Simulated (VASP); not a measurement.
VN (rock salt) is relaxed at rising pressure, each step from the one before. Symmetry mostly holds the structure type, and other phases were not tried. The mesh follows the cell, and a change of mesh leaves a small step in the series.

Here is the system:

```
VN
1.0
    0.00000     2.02365     2.02365
    2.02365     0.00000     2.02365
    2.02365     2.02365     0.00000
V N
1 1
Direct
  0.00000   0.00000   0.00000
  0.50000   0.50000   0.50000
```

Level of theory: LDA (Ceperley-Alder, Perdew-Zunger), VASP's LDA PAW potentials (set 64) (plane waves; VASP). Run with 620 eV cut-off, 15×15×15 Γ-centred mesh, first-order Methfessel-Paxton smearing of 0.10 eV, potentials V_sv N.

| P (GPa) | V (Å³/atom) | H − H(0) (eV/atom) | space group | gap on the mesh (eV) | k-mesh |
|---|---|---|---|---|---|
| 0 | 8.29 | 0.000 | Fm-3m | 0.00 | 15×15×15 |
| 5 | … | … | Fm-3m | 0.00 | 16×16×16 |
| 10 | 8.07 | 0.510 | Fm-3m | 0.00 | 16×16×16 |
| 20 | 7.89 | 1.008 | Fm-3m | 0.00 | 16×16×16 |
| 30 | … | … | Fm-3m | 0.00 | 16×16×16 |
| 45 | 7.50 | 2.208 | Fm-3m | 0.00 | 16×16×16 |

Task: Some entries are withheld; supply them.

Result: 
- 5, V (Å³/atom): 8.17
- 5, H − H(0) (eV/atom): 0.256
- 30, V (Å³/atom): 7.72
- 30, H − H(0) (eV/atom): 1.495

Pressures at which the relaxation failed are left out.

The compound is VN in the rock salt structure, which distorts at low temperature. The run is not spin-polarised, so no magnetic state was tried. VASP warned that the highest band is occupied, so more bands are needed.
